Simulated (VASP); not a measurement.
Computed with PBEsol GGA, VASP's PBE PAW potentials (set 64) (plane waves; VASP).

The input files of a VASP run:

File KPOINTS:
```
Automatic mesh
0
Gamma
13 13 13
0 0 0
```

INCAR:
```
# general
SYSTEM  = TmS
PREC    = Accurate
ENCUT   = 400
LREAL   = .FALSE.
LASPH   = .TRUE.

# electronic loop
EDIFF   = 1E-7
NELM    = 100
ALGO    = Normal
LMAXMIX = 6

# smearing
ISMEAR  = -5

# functional
GGA     = PS

# ions
ISIF    = 2

# output
LWAVE   = .FALSE.
LCHARG  = .TRUE.
LORBIT  = 11
NEDOS   = 601
```

**POSCAR**
```
TmS
1
    0.0000000000     2.6800779339     2.6800779339
    2.6800779339     0.0000000000     2.6800779339
    2.6800779339     2.6800779339     0.0000000000
Tm S
1 1
Direct
  0.5000000000   0.5000000000   0.5000000000
  0.0000000000   0.0000000000   0.0000000000
```

POTCAR, in this order: Tm_3 S (PBE.64 set). Program: vasp_std.

The resulting files:

File OSZICAR:
```
       N       E                     dE             d eps       ncg     rms          rms(c)
DAV:   1     0.541334277752E+02    0.54133E+02   -0.57186E+03  1864   0.102E+03
DAV:   2    -0.820062699916E+01   -0.62334E+02   -0.58086E+02  2370   0.284E+02
DAV:   3    -0.133512200214E+02   -0.51506E+01   -0.49618E+01  2963   0.540E+01
DAV:   4    -0.135082539056E+02   -0.15703E+00   -0.15394E+00  2851   0.733E+00
DAV:   5    -0.135129221370E+02   -0.46682E-02   -0.44515E-02  2781   0.103E+00    0.230E+01
DAV:   6    -0.133883451352E+02    0.12458E+00   -0.42874E-01  2986   0.495E+00    0.148E+01
DAV:   7    -0.134102499725E+02   -0.21905E-01   -0.14239E-01  3068   0.349E+00    0.132E+00
DAV:   8    -0.134037801954E+02    0.64698E-02   -0.34131E-02  2951   0.142E+00    0.216E-01
DAV:   9    -0.134037956607E+02   -0.15465E-04   -0.85663E-04  2389   0.277E-01    0.129E-01
DAV:  10    -0.134037967105E+02   -0.10498E-05   -0.44948E-05  3143   0.669E-02    0.452E-02
DAV:  11    -0.134037934804E+02    0.32300E-05   -0.96009E-06  3011   0.250E-02    0.333E-02
DAV:  12    -0.134037941117E+02   -0.63130E-06   -0.18342E-06  2996   0.112E-02    0.551E-03
DAV:  13    -0.134037942798E+02   -0.16811E-06   -0.82431E-08  1473   0.294E-03    0.784E-04
DAV:  14    -0.134037943060E+02   -0.26141E-07   -0.19437E-08  1461   0.211E-03
   1 F= -.13403794E+02 E0= -.13403794E+02  d E =0.000000E+00
```

**OUTCAR**
```
------------------------ aborting loop because EDIFF is reached ----------------------------------------
  FORCE on cell =-STRESS in cart. coord.  units (eV):
  Direction    XX          YY          ZZ          XY          YZ          ZX
  --------------------------------------------------------------------------------------
  Total       -0.0119778     -0.0119778     -0.0119778      0.0000000      0.0000000     -0.0000000
  in kB       -0.4984441     -0.4984441     -0.4984441      0.0000000      0.0000000     -0.0000000
  external PRESSURE =      -0.4984441 kB  Pullay stress =       0.0000000 kB
  volume of cell :       38.50
      direct lattice vectors                 reciprocal lattice vectors
     0.000000000  2.680077934  2.680077934    -0.186561739  0.186561739  0.186561739
     2.680077934  0.000000000  2.680077934     0.186561739 -0.186561739  0.186561739
     2.680077934  2.680077934  0.000000000     0.186561739  0.186561739 -0.186561739
  FREE ENERGIE OF THE ION-ELECTRON SYSTEM (eV)
  ---------------------------------------------------
  free  energy   TOTEN  =       -13.4037943060 eV

  energy  without entropy=      -13.4037943060  energy(sigma->0) =      -13.40379431

 total charge

# of ion       s       p       d       tot
------------------------------------------
    1        0.363   6.833   1.457   8.653
    2        1.305   2.467   0.000   3.772
--------------------------------------------------
tot          1.668   9.300   1.457  12.425
```
(Selected blocks of OUTCAR.)

### OUTCAR
```
 val. band max:        6.9644668617   @ k =  -0.1538   0.0769   0.0000

 cond. band min:       6.8030365170   @ k =   0.0769   0.0000   0.0000


 Fermi energy:         6.9073753078

 k-point     1 :       0.0000    0.0000    0.0000
  band No.  band energies     occupation
      1     -19.1056      2.00000
      2     -19.1056      2.00000
      3     -19.1056      2.00000
      4      -8.7937      2.00000
      5       3.4405      2.00000
      6       3.4405      2.00000
      7       3.4405      2.00000
      8       6.6615      2.00000
      9       6.6615      2.25071
     10       6.6615      2.25071
     11       7.6363      0.00000

 k-point     2 :       0.0769    0.0000    0.0000
  band No.  band energies     occupation
      1     -19.1298      2.00000
      2     -19.1075      2.00000
      3     -19.1075      2.00000
      4      -8.7138      2.00000
      5       3.0133      2.00000
      6       3.2308      2.00000
      7       3.2308      2.00000
      8       6.7503      2.00000
      9       6.8030      1.42014
     10       6.8030      0.89939
     11       7.9569      0.00000

 k-point     3 :       0.1538    0.0000    0.0000
  band No.  band energies     occupation
      1     -19.1958      2.00000
      2     -19.1128      2.00000
      3     -19.1128      2.00000
      4      -8.4869      2.00000
      5       2.0949      2.00000
      6       2.7631      2.00000
      7       2.7631      2.00000
      8       6.8828      1.74285
      9       7.1757     -0.03465
     10       7.1757      0.00102
     11       8.7996      0.00000

 k-point     4 :       0.2308    0.0000    0.0000
  band No.  band energies     occupation
      1     -19.2863      2.00000
      2     -19.1203      2.00000
      3     -19.1203      2.00000
      4      -8.1505      2.00000
      5       1.0904      2.00000
      6       2.2591      2.00000
      7       2.2591      2.00000
      8       7.0916     -0.00497
      9       7.7441      0.00000
...
```

The 4f electrons are frozen in the core of the lanthanide potential, so 4f levels, which can set the real gap, and their magnetism are missing. For a metal the tetrahedron method with Blöchl corrections gives inexact stress and forces.

The structure comes from a computed database's TmS entry (Fm-3m); how it stands against other phases isn't given here. It was relaxed first. The electron count is odd and the run is not spin-polarised, which forces a metal.
